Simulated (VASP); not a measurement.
Level of theory: PBEsol GGA, VASP's PBE PAW potentials (set 64) (plane waves; VASP).

VASP ran on this input.

File KPOINTS:
```
Automatic mesh
0
Gamma
15 15 8
0 0 0
```

POSCAR:
```
Mg
1
    1.3620372563    -2.3591191369    -0.0000000000
    1.3620372563     2.3591191369    -0.0000000000
    0.0000000000    -0.0000000000     4.3681485206
Mg
2
Direct
  0.3333330000   0.6666670000   0.2500000000
  0.6666670000   0.3333330000   0.7500000000
```

### INCAR
```
# general
SYSTEM  = Mg
PREC    = Accurate
ENCUT   = 500
LREAL   = .FALSE.   # projection in real space or not
LASPH   = .TRUE.   # aspherical one-centre terms

# electronic loop
EDIFF   = 1E-6   # SCF stop (eV)
NELM    = 100
ALGO    = Normal

# smearing
ISMEAR  = 1   # Methfessel-Paxton
SIGMA   = 0.1   # width (eV)

# functional
GGA     = PS

# ions
IBRION  = 2   # conjugate gradients
NSW     = 40
ISIF    = 3   # ions, shape and volume
EDIFFG  = -0.02
PSTRESS = 450

# output
LWAVE   = .FALSE.
LCHARG  = .FALSE.
```

POTCAR, in this order: Mg (PBE.64 set). Program: vasp_std.

### Question
Predict the energy per atom (σ→0, without the PV term), band gap (on the k-mesh).

### Answer

```json
{
 "energy per atom (σ→0)": "-0.921 eV/atom",
 "band gap (on the k-mesh)": "none (metal, semimetal or under 0.01 eV)"
}
```

**OSZICAR**
```
...
DAV:   4    -0.190059697197E+01   -0.10724E-03   -0.10724E-03  2130   0.179E-01
DAV:   5    -0.190059749691E+01   -0.52494E-06   -0.52434E-06  2142   0.109E-02    0.101E+00
DAV:   6    -0.186487245135E+01    0.35725E-01   -0.35681E-04  1968   0.230E-01    0.639E-01
DAV:   7    -0.184179486165E+01    0.23078E-01   -0.95363E-04  1890   0.380E-01    0.253E-02
DAV:   8    -0.184160774386E+01    0.18712E-03   -0.31429E-05  2220   0.558E-02    0.657E-03
DAV:   9    -0.184159688337E+01    0.10860E-04   -0.40692E-06  1998   0.192E-02    0.890E-04
DAV:  10    -0.184159717974E+01   -0.29637E-06   -0.89040E-08  1110   0.249E-03
   1 F= 0.60427944E+01 E0= 0.60428293E+01  d E =0.604279E+01
```

The compound is Mg in the hcp structure. It was relaxed first under an external pressure of 45 GPa. F and E0 in the last line of OSZICAR include the PV term, so they are enthalpies of the cell.
